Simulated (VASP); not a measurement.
Write the native input for VASP 6.6.1 that does the following.

| Quantity | Value |
| --- | --- |
| Task | single point |
| Functional | PBE |
| Potentials or basis | VASP PAW PBE potentials, release 64 (Ca_sv, Pt, Cl) |
| Cutoff | 520 eV |
| k mesh | 7 × 7 × 3 |
| Occupations | fermi-dirac, width 0.05 eV |
| Spin | no spin polarisation |
| Further INCAR settings | ALGO = Normal; EDIFF = 1e-07; NBANDS = 33 |

The structure of CaPtCl4 lies in POSCAR:

```
CaPtCl4
1.0
    4.1596243300      0.0000000000      0.0000000000
   -2.0798121600      3.6023403400      0.0000000000
    0.0000000000      0.0000000000      8.8610453100
Ca Pt Cl
1 1 4
Direct
    0.0000000000      0.0000000000      0.5000000000
    0.0000000000      0.0000000000      0.0000000000
    0.3333333300      0.6666666700      0.7431401600
    0.3333333300      0.6666666700      0.2568598400
    0.6666666700      0.3333333300      0.7431401600
    0.6666666700      0.3333333300      0.2568598400
```

The cell was built by a generator and needn't be a form met in nature.

These files were run (other wordings do the same):

INCAR

```
SYSTEM = CaPtCl4
PREC = Accurate
ENCUT = 520
EDIFF = 1E-7
ISMEAR = -1
SIGMA = 0.05
LREAL = .False.
LASPH = .True.
NELM = 60
ALGO = Normal
ISIF = 2
LWAVE = .False.
LCHARG = .True.
GGA = PE
LELF = .True.
LVHAR = .True.
NBANDS = 33
```

KPOINTS

```
Automatic mesh
0
Gamma
  7 7 3
  0 0 0
```

Potentials or basis: VASP PAW PBE potentials, release 64 (Ca_sv, Pt, Cl).

Command:

```console
$ cat potpaw_PBE.64/Ca_sv/POTCAR potpaw_PBE.64/Pt/POTCAR potpaw_PBE.64/Cl/POTCAR > POTCAR
$ mpirun -np 1 vasp_std > vasp.out
```

It gave:

The pressure is 9.7 GPa, the largest force is 0.702 eV/Å and the band gap on the k mesh is none (metal or under the smearing width).

Wall time 81 s on 1 thread of Intel(R) Xeon(R) 6975P-C (Granite Rapids), on a shared host, peak memory 0.28 GiB.
